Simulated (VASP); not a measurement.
Given:

```
CELL_PARAMETERS angstrom
     -2.72124     2.72124     5.36477
      2.72124    -2.72124     5.36477
      2.72124     2.72124    -5.36477
ATOMIC_POSITIONS crystal
  Zn 0.74960 0.24712 0.49698
  Zn 0.00101 0.99578 0.99652
  Ge 0.25207 0.75141 0.50594
  Ge 0.50517 0.50198 0.00982
  P  0.12800 0.62555 0.00135
  P  0.36838 0.38622 0.50402
  P  0.62629 0.12204 0.99409
  P  0.86946 0.86990 0.49126
```

All values below come from LDA (Ceperley-Alder, Perdew-Zunger), VASP's LDA PAW potentials (set 64) (plane waves; VASP 6.6.1). Numerical set-up: 300 eV cut-off, 3×3×4 Γ-centred mesh, Gaussian smearing of 0.020 eV, potentials Zn Ge_d P.

At this cut-off the stress carries a Pulay error, which pulls relaxed volumes low.

Task: What does the run give for the energy per atom (σ→0), pressure, band gap (on the k-mesh) with the smallest direct gap where there is one?

Result: 
```json
{
  "band gap (on the k-mesh)": "1.05 eV",
  "smallest direct gap (on the k-mesh)": "1.16 eV",
  "energy per atom (σ→0)": "-480.2 kJ/mol of atoms",
  "pressure": "-31.3 kbar"
}
```

Total energies compare only between runs with the same potentials, cut-off and functional.

The structure comes from a computed database's ZnGeP2 entry; how it stands against other phases isn't given here. The cell was not relaxed at this level, atoms are displaced from their ideal sites. The k-mesh is coarse (spacing up to 0.43 per Å, 2π included), so the numbers may not be converged in it.
